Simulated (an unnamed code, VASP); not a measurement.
# TiSi2As4 (TiSi2As4 monolayer): VASP beside the unnamed code, part 2 of 2

Aim: how closely do two programs agree when they are given the same cell, functional and k mesh? Of the first pair: The structure shown is the start of the unnamed-code relaxation below; VASP solves that cell, so the two are compared at the walk's first step.

VASP 6.6.1 and the unnamed code.

So far: The starting structure; the unnamed code: relaxation, PBEsol with D3(BJ).

**3. VASP: single point, PBEsol with D3(BJ), start cell, pair 1**

Level of this step: PBEsol with D3(BJ); plane waves and PAW (As, Si, Ti_sv) (VASP).

The same cell, functional, mesh and smearing now go to VASP, with its own data sets.

Lines of VASP's logs that name or quote its potential files are left out.

Input file INCAR:

```
SYSTEM = TiSi2As4
PREC = Accurate
ENCUT = 400
EDIFF = 1E-06
NELM = 120
ISMEAR = -1
SIGMA = 0.05
LREAL = .FALSE.
ALGO = Normal
GGA = PS
IVDW = 12
NBANDS = 27
LASPH = .TRUE.
LORBIT = 11
LWAVE = .FALSE.
LCHARG = .FALSE.
ISIF = 2
LDIPOL = .TRUE.
IDIPOL = 3
DIPOL = 0.5 0.5 0.5
LVHAR = .TRUE.
GGA_COMPAT = .FALSE.
NELMDL = -8
KPAR = 2
```

Input file POSCAR:

```
TiSi2As4
1.0
    3.6300000000      0.0000000000      0.0000000000
   -1.8150000000      3.1436720000      0.0000000000
    0.0000000000      0.0000000000     49.1950840000
As Si Ti
4 2 1
Direct
    0.0000000000      0.0000000000      0.4075610482
    0.3333333333      0.6666666667      0.4683795540
    0.3333333333      0.6666666667      0.5316204460
    0.0000000000      0.0000000000      0.5924389518
    0.3333333333      0.6666666667      0.4230498214
    0.3333333333      0.6666666667      0.5769501786
    0.0000000000      0.0000000000      0.5000000000
```

Input file KPOINTS:

```
Automatic mesh
0
Gamma
12 12 1
0 0 0
```

Potentials, in the order of the species: As, Si and Ti_sv (PBE family, release 64).

Command:

```bash
mpirun -np 2 vasp_std
```

Numbers of over 12 decimals in the logs are rounded to 6 here.

The log of the run:

```text
[banner, memory and clock lines left out]
running    2 mpi-ranks, on    1 nodes
 distrk:  each k-point on    1 cores,    2 groups
 distr:  one band on    1 cores,    1 groups

 POSCAR found type information on POSCAR AsSiTi
 POSCAR found :  3 types and       7 ions
|                                                                             |
|               ----> ADVICE to this user running VASP <----                  |
|                                                                             |
|     You enforced a specific xc type in the INCAR file but a different       |
|     [... a line on the potential file left out ...]
|     I HOPE YOU KNOW WHAT YOU ARE DOING!                                     |
|                                                                             |

 LDA part: xc-table for (Slater+PW92), standard interpolation
 POSCAR, INCAR and KPOINTS ok, starting setup
 FFT: planning ... GRIDC
 FFT: planning ... GRID_SOFT
 FFT: planning ... GRID
 WAVECAR not read
 entering main loop
       N       E                     dE             d eps       ncg     rms          rms(c)
DAV:   1     0.257444396415E+03    0.25744E+03   -0.13877E+04  1234   0.887E+02
DAV:   2    -0.100922998714E+02   -0.26754E+03   -0.26298E+03  1433   0.226E+02
DAV:   3    -0.412619178268E+02   -0.31170E+02   -0.30985E+02  1549   0.754E+01
DAV:   4    -0.434848410984E+02   -0.22229E+01   -0.22140E+01  1636   0.175E+01
DAV:   5    -0.436578613220E+02   -0.17302E+00   -0.17301E+00  1505   0.324E+00
DAV:   6    -0.436593423463E+02   -0.14810E-02   -0.14810E-02  1564   0.469E-01
DAV:   7    -0.436593826810E+02   -0.40335E-04   -0.40334E-04  1577   0.673E-02
DAV:   8    -0.436593832414E+02   -0.56042E-06   -0.56036E-06  1516   0.850E-03    0.139E+01
DAV:   9    -0.426327854086E+02    0.10266E+01   -0.37850E+01  1401   0.332E+01    0.153E+01
DAV:  10    -0.414635938402E+02    0.11692E+01   -0.64397E+01  1543   0.420E+01    0.761E+00
DAV:  11    -0.403786515279E+02    0.10849E+01   -0.56177E+00  1390   0.123E+01    0.288E+00
DAV:  12    -0.402373956579E+02    0.14126E+00   -0.91030E-01  1530   0.521E+00    0.818E-01
DAV:  13    -0.402297732525E+02    0.76224E-02   -0.86515E-02  1350   0.139E+00    0.653E-01
DAV:  14    -0.402292714374E+02    0.50182E-03   -0.33634E-02  1326   0.101E+00    0.234E-01
[...]
DAV:  23    -0.402288065219E+02   -0.34377E-04   -0.41180E-06  1044   0.875E-03    0.746E-03
DAV:  24    -0.402288132814E+02   -0.67595E-05   -0.11337E-06   838   0.609E-03    0.441E-03
DAV:  25    -0.402288150521E+02   -0.17707E-05   -0.25730E-07   621   0.228E-03    0.188E-03
DAV:  26    -0.402288233991E+02   -0.83470E-05   -0.51382E-07   705   0.247E-03    0.105E-03
DAV:  27    -0.402288261397E+02   -0.27406E-05   -0.12242E-07   653   0.202E-03    0.554E-04
DAV:  28    -0.402288279230E+02   -0.17833E-05   -0.50340E-08   593   0.894E-04    0.687E-04
DAV:  29    -0.402288302568E+02   -0.23338E-05   -0.51892E-08   667   0.660E-04    0.172E-04
DAV:  30    -0.402288306447E+02   -0.38786E-06   -0.85346E-09   567   0.402E-04
   1 F= -.42401885E+02 E0= -.42395232E+02  d E =-.133052E-01
```

Parts of OUTCAR (step 3):

```text
ion  position               nearest neighbor table
   1  0.000  0.000  0.408-   5 2.23   5 2.23   5 2.23
   2  0.333  0.667  0.468-   5 2.23   7 2.61   7 2.61   7 2.61
   3  0.333  0.667  0.532-   6 2.23   7 2.61   7 2.61   7 2.61
   4  0.000  0.000  0.592-   6 2.23   6 2.23   6 2.23
   5  0.333  0.667  0.423-   1 2.23   2 2.23   1 2.23   1 2.23
   6  0.333  0.667  0.577-   4 2.23   3 2.23   4 2.23   4 2.23
   7  0.000  0.000  0.500-   2 2.61   3 2.61   2 2.61   3 2.61   2 2.61   3 2.61

  LATTYP: Found a hexagonal cell.
 ALAT       =     3.6300000000
 C/A-ratio  =    13.5523647383

 Subroutine GETGRP returns: Found 12 space group operations
 (whereof 12 operations were pure point group operations)

The static configuration has the point symmetry D_3h.

 Found     19 irreducible k-points:

   k-points           NKPTS =     19   k-points in BZ     NKDIM =     19   number of bands    NBANDS=     27

   dimension x,y,z NGX =    24 NGY =   24 NGZ =  324
   dimension x,y,z NGXF=    48 NGYF=   48 NGZF=  648

   ENCUT  =  400.0 eV  29.40 Ry    5.42 a.u.   5.92  5.92 80.22*2*pi/ulx,y,z

   NELECT =      40.0000    total number of electrons

 k-points in reciprocal lattice and weights: Automatic mesh
   0.00000000  0.00000000  0.00000000       0.007
   0.08333333  0.00000000  0.00000000       0.042
   0.16666667  0.00000000  0.00000000       0.042
   0.25000000  0.00000000  0.00000000       0.042
   0.33333333  0.00000000  0.00000000       0.042
   0.41666667 -0.00000000  0.00000000       0.042
   0.50000000  0.00000000  0.00000000       0.021
   0.08333333  0.08333333  0.00000000       0.042
   0.16666667  0.08333333  0.00000000       0.083
[...]
0.33333333  0.25000000  0.00000000       0.083
   0.33333333  0.33333333  0.00000000       0.014

 dipolmoment           0.000000      0.000000      0.000000 electrons x Angstroem

 average (electrostatic) potential at core
       1 -56.8367       2 -55.8732       3 -55.8732       4 -56.8367       5 -92.4746
       6 -92.4746       7 -83.0685

 E-fermi :  -2.3398

 k-point     1 :       0.0000    0.0000    0.0000
  band No.  band energies     occupation
    ...
     14      -4.6570      2.00000
     15      -4.6570      2.00000
     16      -3.2281      2.00000
     17      -3.2281      2.00000
     18      -3.0552      2.00000
     19      -2.2404      0.24086
     20      -2.2404      0.24086
     21      -1.8815      0.00021
     22      -0.9568      0.00000
     23      -0.7651      0.00000
    ...

 k-point     2 :       0.0833    0.0000    0.0000
  band No.  band energies     occupation
    ...
     16      -3.4815      2.00000
     17      -3.1814      2.00000
     18      -3.0013      2.00000
     19      -2.4163      1.64397
     20      -2.3416      1.01803
     21      -1.7201      0.00001
     22      -0.6579      0.00000
     23      -0.6097      0.00000
     24      -0.0712      0.00000
     25       0.0029      0.00000
    ...

 k-point     3 :       0.1667    0.0000    0.0000
  band No.  band energies     occupation
    ...
     16      -4.0828      2.00000
     17      -3.2274      2.00000
     18      -3.0529      2.00000
     19      -2.8376      1.99991
     20      -2.5968      1.98834
     21      -1.8291      0.00007
     22      -0.8934      0.00000
     23      -0.8823      0.00000
     24       0.2198      0.00000
     25       0.3937      0.00000
    ...

 Edisp (eV)   -2.17305

  Total       4.10592     4.10592     9.18248     0.00000     0.00000     0.00000
  in kB      11.71804    11.71804    26.20627     0.00000     0.00000     0.00000
  external pressure =       16.55 kB  Pullay stress =        0.00 kB

  energy-cutoff  :      400.00
  volume of cell :      561.39
      direct lattice vectors                 reciprocal lattice vectors
     3.630000000  0.000000000  0.000000000     0.275482094  0.159049672  0.000000000
    -1.815000000  3.143672000  0.000000000     0.000000000  0.318099344  0.000000000
     0.000000000  0.000000000 49.195084000     0.000000000  0.000000000  0.020327234

 POSITION                                       TOTAL-FORCE (eV/Angst)
 -----------------------------------------------------------------------------------
      0.00000      0.00000     20.05000        -0.000000      0.000000     -3.097359
     -0.00000      2.09578     23.04197         0.000000     -0.000000      2.252528
     -0.00000      2.09578     26.15311         0.000000     -0.000000     -2.252528
      0.00000      0.00000     29.14508        -0.000000      0.000000      3.097359
     -0.00000      2.09578     20.81197         0.000000     -0.000000      1.569502
     -0.00000      2.09578     28.38311         0.000000     -0.000000     -1.569502
      0.00000      0.00000     24.59754        -0.000000     -0.000000      0.000000
 -----------------------------------------------------------------------------------
    total drift:                               -0.000000     -0.000003     -0.000000

  FREE ENERGIE OF THE ION-ELECTRON SYSTEM (eV)
  ---------------------------------------------------
  free  energy   TOTEN  =       -42.4018847281 eV

  energy  without entropy=      -42.3885795346  energy(sigma->0) =      -42.39523213

 vacuum level on the upper side and lower side of the slab         2.675         2.675

 total charge
# of ion       s       p       d       tot
------------------------------------------
    1        1.219   1.711   0.053   2.983
    2        1.219   1.630   0.040   2.889
    3        1.219   1.630   0.040   2.889
    4        1.219   1.711   0.053   2.983
    5        0.751   0.952   0.000   1.702
    6        0.751   0.952   0.000   1.702
    7        2.168   6.130   1.894  10.193
--------------------------------------------------
tot          8.546  14.715   2.080  25.342

[... 3 further parts left out ...]
```

**4. Comparison**

Known differences besides the potentials themselves: the unnamed code cuts the interaction across the vacuum, VASP repeats the sheet with a dipole correction (LDIPOL); the data sets hold 80 valence electrons in the unnamed code (on its default PAW (the set named soft_2) files) and 40 in VASP; the cutoff is 420 eV in the unnamed code and 400 eV in VASP; the unnamed code makes its cores anew for this functional, VASP keeps those of its PBE data sets. Total energies have different zeros and are not compared.

Forces (eV/Å; atoms numbered as in POSCAR):

```tsv
atom	unnamed code x, y, z	VASP x, y, z
As1	0.000, 0.000, -3.031	0.000, 0.000, -3.097
As2	0.000, 0.000, 2.199	0.000, 0.000, 2.253
As3	0.000, 0.000, -2.199	0.000, 0.000, -2.253
As4	0.000, 0.000, 3.031	0.000, 0.000, 3.097
Si5	0.000, 0.000, 1.590	0.000, 0.000, 1.570
Si6	0.000, 0.000, -1.590	0.000, 0.000, -1.570
Ti7	0.000, 0.000, 0.000	0.000, 0.000, 0.000
```

The forces differ by 27 meV/Å r.m.s., which is 2.1 % of the r.m.s. force of 1.277 eV/Å (both taken over all components). Where the cell holds vacuum, a pressure given here is an average over it and none of the material.

**5. The unnamed code: relaxation, PBEsol with D3(BJ)**

This run makes the geometry at which the two programs are then compared.

The structure compared here is the end of the unnamed-code relaxation.

This is the run of step 2 again, met here at its other cell.

**6. VASP: single point, PBEsol with D3(BJ), relaxed cell, pair 2**

The same cell, functional, mesh and smearing now go to VASP, with its own data sets.

INCAR is that of step 3.

Input file POSCAR:

```
TiSi2As4
1.0
    3.5977198734      0.0000000000      0.0000000000
   -1.7988599367      3.1157168061      0.0000000000
    0.0000000000      0.0000000000     49.1950835233
As Si Ti
4 2 1
Direct
    0.0000000000      0.0000000000      0.4001340577
    0.3333333333      0.6666666667      0.4698665499
    0.3333333333      0.6666666667      0.5301334501
    0.0000000000      0.0000000000      0.5998659423
    0.3333333333      0.6666666667      0.4226171197
    0.3333333333      0.6666666667      0.5773828803
    0.0000000000      0.0000000000      0.5000000000
```

KPOINTS is that of step 3.

Command:

```bash
mpirun -np 2 vasp_std
```

The log of the run:

```text
[banner, memory and clock lines left out]
running    2 mpi-ranks, on    1 nodes
[...]
[... a notice as in an earlier step ...]

 LDA part: xc-table for (Slater+PW92), standard interpolation
 POSCAR, INCAR and KPOINTS ok, starting setup
[...]
entering main loop
       N       E                     dE             d eps       ncg     rms          rms(c)
DAV:   1     0.253549853403E+03    0.25355E+03   -0.14000E+04  1218   0.894E+02
DAV:   2    -0.119310601572E+02   -0.26548E+03   -0.26046E+03  1454   0.227E+02
DAV:   3    -0.420380784628E+02   -0.30107E+02   -0.29952E+02  1505   0.752E+01
DAV:   4    -0.443145531352E+02   -0.22765E+01   -0.22656E+01  1628   0.181E+01
[...]
DAV:  26    -0.415943404832E+02   -0.11421E-05   -0.11029E-07   742   0.126E-03    0.518E-04
DAV:  27    -0.415943436693E+02   -0.31861E-05   -0.62601E-08   695   0.115E-03    0.168E-04
DAV:  28    -0.415943443489E+02   -0.67962E-06   -0.20174E-08   595   0.659E-04
   1 F= -.43736854E+02 E0= -.43730354E+02  d E =-.130001E-01
```

OUTCAR, selected parts (step 6):

```text
 Edisp (eV)   -2.14251

  Total       0.21904     0.21904     0.42898     0.00000    -0.00000    -0.00000
  in kB       0.63640     0.63640     1.24635     0.00000    -0.00000    -0.00000
  external pressure =        0.84 kB  Pullay stress =        0.00 kB

 POSITION                                       TOTAL-FORCE (eV/Angst)
 -----------------------------------------------------------------------------------
      0.00000      0.00000     19.68463        -0.000000     -0.000000     -0.072764
     -0.00000      2.07714     23.11512         0.000000     -0.000000      0.017026
     -0.00000      2.07714     26.07996         0.000000     -0.000000     -0.017026
      0.00000      0.00000     29.51046        -0.000000     -0.000000      0.072764
     -0.00000      2.07714     20.79068         0.000000      0.000000      0.017960
     -0.00000      2.07714     28.40440         0.000000      0.000000     -0.017960
      0.00000      0.00000     24.59754         0.000000     -0.000000     -0.000000
 -----------------------------------------------------------------------------------
    total drift:                               -0.000000      0.000000     -0.000000

  FREE ENERGIE OF THE ION-ELECTRON SYSTEM (eV)
  ---------------------------------------------------
  free  energy   TOTEN  =       -43.7368537323 eV

  energy  without entropy=      -43.7238536505  energy(sigma->0) =      -43.73035369

[... 1 part as in an earlier step ...]

[... 2 further parts left out ...]
[key lines of the parts left out:]
E-fermi :  -2.4264
```

**7. Side by side**

What differs besides the data sets and the points named for the pairs above, as far as they apply: the data sets hold 80 valence electrons in the unnamed code (on its default PAW (the set named soft_2) files) and 40 in VASP. Total energies have different zeros and are not compared.

Forces (eV/Å; atoms numbered as in POSCAR):

```tsv
atom	unnamed code x, y, z	VASP x, y, z
As1	0.000, 0.000, -0.001	0.000, 0.000, -0.073
As2	0.000, 0.000, 0.002	0.000, 0.000, 0.017
As3	0.000, 0.000, -0.002	0.000, 0.000, -0.017
As4	0.000, 0.000, 0.001	0.000, 0.000, 0.073
Si5	0.000, 0.000, 0.000	0.000, 0.000, 0.018
Si6	0.000, 0.000, 0.000	0.000, 0.000, -0.018
Ti7	0.000, 0.000, 0.000	0.000, 0.000, 0.000
```

The forces differ by 23 meV/Å r.m.s., where the r.m.s. force is 0.001 eV/Å in the unnamed code and 0.024 eV/Å in VASP: the atoms lie near their places of rest in the unnamed code, so a percentage would say little (all taken over all components). Where the cell holds vacuum, a pressure given here is an average over it and none of the material.

**8. Further runs**

Further runs change the set-up of one program: the unnamed code's method, potentials or start, or VASP's data sets, cutoff or form of LDA. The table gives that difference for each run.

```tsv
run	r.m.s. force difference (meV/Å)
as above	23
VASP with the data sets As_d, Si and Ti_sv and a cutoff of 520 eV	6.1
```

**9. What came out**

```yaml
r_m_s_force_difference_single_point_pbesol_with_d3_bj_start_cell_pair_1: 2.1 % of the r.m.s. force
r_m_s_force_difference_single_point_pbesol_with_d3_bj_relaxed_cell_pair_2: 23 meV/Å
```

**Reading.** The r.m.s. force difference is 23 meV/Å (single point, PBEsol with D3(BJ), relaxed cell, pair 2), beyond the 12 meV/Å picked in this series as the mark of a large difference. The data sets hold unlike numbers of valence electrons (80 in the unnamed code and 40 in VASP), so part of the differences may come from the potentials. Single point, PBEsol with D3(BJ), relaxed cell, pair 2, VASP with the data sets As_d, Si and Ti_sv and a cutoff of 520 eV: r.m.s. force difference goes from 23 to 6.1 meV/Å. How closely two codes agree says nothing of how well the functional describes the real material.

[Lines on the potential files, build, host, timing and source positions are cut from VASP's logs without a mark.]

[Logs are printed without paths, hosts, clocks, repeated set-up lines and the standing remarks that a program may print on its own settings, such as how far it seeks lower states.]

[Hosts, paths, dates, database ids (printed as entryN), source tags and the programs' standing remarks are cut or masked in the printed files.]

[VASP runs that did not converge can be left out without a line of their own.]
